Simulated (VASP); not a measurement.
OSZICAR of a VASP run on C31Si31:

**OSZICAR**
```
       N       E                     dE             d eps       ncg     rms          rms(c)
DAV:   1    -0.522478799474E+03   -0.52248E+03   -0.95936E+00   632   0.778E+00    0.145E+01
DAV:   2    -0.522553104213E+03   -0.74305E-01   -0.32245E-01   676   0.130E+00    0.105E+01
DAV:   3    -0.522538331137E+03    0.14773E-01   -0.21712E-02   744   0.343E-01    0.623E+00
DAV:   4    -0.522532656034E+03    0.56751E-02   -0.48980E-03   724   0.149E-01    0.359E+00
DAV:   5    -0.522530778229E+03    0.18778E-02   -0.12006E-03   708   0.755E-02    0.206E+00
DAV:   6    -0.522530154859E+03    0.62337E-03   -0.34120E-04   716   0.433E-02    0.117E+00
DAV:   7    -0.522529953413E+03    0.20145E-03   -0.10095E-04   720   0.248E-02    0.666E-01
DAV:   8    -0.522529889818E+03    0.63595E-04   -0.25931E-05   452   0.135E-02    0.386E-01
DAV:   9    -0.522529871068E+03    0.18750E-04   -0.12181E-05   404   0.993E-03    0.218E-01
DAV:  10    -0.522529866503E+03    0.45649E-05   -0.37689E-06   412   0.553E-03
   1 F= -.52252987E+03 E0= -.52252987E+03  d E =-.549827E-12  mag=     3.0000
```

### Question
Which electronic solver shows in the log?

### Answer
It is blocked Davidson (ALGO = Normal, or the opening steps of other solvers). The INCAR had ALGO = Normal.

### Question
How was spin treated?

### Answer
Collinear spin (ISPIN = 2): the summary line carries one mag value, 3.00 μB in the cell.

### Question
Can the final energy be trusted as converged?

### Answer
The calculation finished and met its thresholds. It stopped with EDIFF = 1E-5, NELM = 50 (HSE06 screened hybrid, plane waves, VASP's PBE PAW potentials (set 64)).  The cell is charged, with a uniform compensating background. The supercell is sampled at Γ alone, which is coarse: total energies, pressure and levels can be off, energies of defects by several tenths of an eV.

The cell is a supercell with a defect, built from SiC (zinc blende): vac_Si-vac_C, charge -1. The cell's shape comes from a PBE relaxation. The total moment is imposed (NUPDOWN), so this need not be the lowest spin state.
